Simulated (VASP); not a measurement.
```
CELL_PARAMETERS angstrom
      7.24888     0.00000     0.00000
      0.00000     7.24888     0.00000
      0.00000     0.00000     7.24888
ATOMIC_POSITIONS crystal
  B  0.50000 0.00000 0.00000
  B  0.74603 0.25598 0.00308
  B  0.74657 0.99744 0.24568
  B  0.00000 0.00000 0.00000
  B  0.25000 0.25000 0.00000
  B  0.49865 0.49799 0.00434
  B  0.75000 0.75000 0.00000
  B  0.25000 0.00000 0.25000
  B  0.49320 0.25546 0.24798
  B  0.74927 0.50565 0.25197
  B  0.49620 0.99518 0.49936
  B  0.75037 0.24647 0.49348
  B  0.75000 0.00000 0.75000
  B  0.00000 0.50000 0.00000
  B  0.25000 0.75000 0.00000
  B  0.00000 0.25000 0.25000
  B  0.24346 0.50643 0.25620
  B  0.50421 0.74844 0.25292
  B  0.00000 0.00000 0.50000
  B  0.24954 0.24488 0.50058
  B  0.49426 0.50121 0.50314
  B  0.75231 0.74529 0.50365
  B  0.25000 0.00000 0.75000
  B  0.50188 0.24644 0.75384
  B  0.75647 0.50376 0.74774
  B  0.00000 0.75000 0.25000
  B  0.00000 0.50000 0.50000
  B  0.25000 0.75000 0.50000
  B  0.00000 0.25000 0.75000
  B  0.25000 0.50000 0.75000
  B  0.50000 0.75000 0.75000
  B  0.00000 0.75000 0.75000
  N  0.62267 0.11891 0.12343
  N  0.86873 0.37944 0.12627
  N  0.87293 0.12164 0.36824
  N  0.12500 0.12500 0.12500
  N  0.37788 0.38127 0.12641
  N  0.62220 0.62562 0.13140
  N  0.87500 0.87500 0.12500
  N  0.37230 0.12001 0.38157
  N  0.87140 0.62744 0.37402
  N  0.62945 0.12691 0.63188
  N  0.87764 0.37218 0.62873
  N  0.87500 0.12500 0.87500
  N  0.12500 0.62500 0.12500
  N  0.37500 0.87500 0.12500
  N  0.12500 0.37500 0.37500
  N  0.38021 0.62779 0.37050
  N  0.62500 0.87500 0.37500
  N  0.12500 0.12500 0.62500
  N  0.37059 0.37376 0.62711
  N  0.61875 0.62442 0.61966
  N  0.87500 0.87500 0.62500
  N  0.37500 0.12500 0.87500
  N  0.62500 0.37500 0.87500
  N  0.87500 0.62500 0.87500
  N  0.12500 0.87500 0.37500
  N  0.12500 0.62500 0.62500
  N  0.37500 0.87500 0.62500
  N  0.12500 0.37500 0.87500
  N  0.37500 0.62500 0.87500
  N  0.62500 0.87500 0.87500
  N  0.12500 0.87500 0.87500
  C  0.63091 0.37362 0.37456
```
Cell charge +1.

All values below come from PBE GGA, VASP's PBE PAW potentials (set 64) (plane waves; VASP). Numerical set-up: PREC = Normal, LREAL = Auto, ISYM = 0, NELECT = 254.0, EDIFF = 1E-5, 400 eV cut-off, 1×1×1 Γ-centred mesh, Gaussian smearing of 0.050 eV, potentials B N C.

The cell is charged, with a uniform compensating background. The supercell is sampled at Γ alone, which is coarse: total energies, pressure and levels can be off, energies of defects by several tenths of an eV.

Question: The ions are relaxed. Give the cell that the relaxation ends in.

Answer: 
```
CELL_PARAMETERS angstrom
      7.24888     0.00000     0.00000
      0.00000     7.24888     0.00000
      0.00000     0.00000     7.24888
ATOMIC_POSITIONS crystal
  B  0.49792 0.00071 0.00097
  B  0.74911 0.25043 0.00124
  B  0.74913 0.00085 0.25082
  B  0.99889 0.00074 0.00104
  B  0.24857 0.25065 0.00051
  B  0.49966 0.49996 0.00128
  B  0.74890 0.75103 0.00049
  B  0.24852 0.00020 0.25104
  B  0.49438 0.25124 0.25171
  B  0.74837 0.50505 0.25165
  B  0.49964 0.00083 0.50036
  B  0.74846 0.25113 0.50534
  B  0.74896 0.00007 0.75137
  B  0.99884 0.50163 0.00093
  B  0.24882 0.75084 0.00110
  B  0.99870 0.25042 0.25080
  B  0.24841 0.49946 0.25007
  B  0.50015 0.75110 0.25004
  B  0.99896 0.00053 0.50204
  B  0.24847 0.24968 0.49990
  B  0.49305 0.50629 0.50658
  B  0.74981 0.75096 0.49977
  B  0.24887 0.00070 0.75115
  B  0.50016 0.24970 0.75135
  B  0.74978 0.49938 0.75130
  B  0.99933 0.75104 0.25098
  B  0.99875 0.49994 0.50034
  B  0.24788 0.75170 0.50241
  B  0.99942 0.25056 0.75140
  B  0.24789 0.50204 0.75216
  B  0.49752 0.75170 0.75214
  B  0.99883 0.75071 0.75113
  N  0.62621 0.12282 0.12317
  N  0.87686 0.37342 0.12310
  N  0.87698 0.12261 0.37378
  N  0.12496 0.12415 0.12444
  N  0.37273 0.37427 0.12305
  N  0.62535 0.62679 0.12302
  N  0.87545 0.87467 0.12444
  N  0.37272 0.12262 0.37460
  N  0.87701 0.62681 0.37455
  N  0.62542 0.12255 0.62717
  N  0.87703 0.37412 0.62721
  N  0.87546 0.12413 0.87499
  N  0.12511 0.62480 0.12443
  N  0.37482 0.87447 0.12450
  N  0.12455 0.37461 0.37495
  N  0.37600 0.62351 0.37405
  N  0.62495 0.87495 0.37491
  N  0.12520 0.12407 0.62517
  N  0.37605 0.37371 0.62386
  N  0.62580 0.62339 0.62376
  N  0.87547 0.87431 0.62510
  N  0.37488 0.12418 0.87474
  N  0.62499 0.37458 0.87530
  N  0.87539 0.62468 0.87472
  N  0.12577 0.87381 0.37430
  N  0.12571 0.62448 0.62494
  N  0.37505 0.87388 0.62490
  N  0.12577 0.37394 0.87418
  N  0.37505 0.62450 0.87435
  N  0.62568 0.87384 0.87420
  N  0.12522 0.87441 0.87475
  C  0.63130 0.36833 0.36873
```
Cell charge +1.

Question: How much energy does the relaxation gain?

Answer: The energy (σ→0) changes by -20.2 meV/atom, in 12 ionic steps.

The cell is a supercell with a defect, built from BN (zinc blende): C_N, charge +1. The run is not spin-polarised, so no state with unpaired spins was tried.
